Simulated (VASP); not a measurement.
Energy against volume of TlBr (CsCl type). Level of theory: revPBE GGA, VASP's PBE PAW potentials (set 64) (plane waves; VASP 6.6.1).

```csv
V (Å³/atom),E (eV/atom)
33.826,-2.52208
34.906,-2.52716
35.985,-2.52872
37.065,-2.52739
38.144,-2.52364
```

Task: Fit a third-order Birch-Murnaghan equation of state.

Result: 
| Property | Result |
|---|---|
| volume per atom | 36.00 Å³/atom |
| bulk modulus | 143 kbar |
| pressure derivative of the bulk modulus | 5.21 |
| lattice constant a | 4.160 Å |

The compound is TlBr in the CsCl type structure. It was relaxed first, which changed the volume by +13 %.
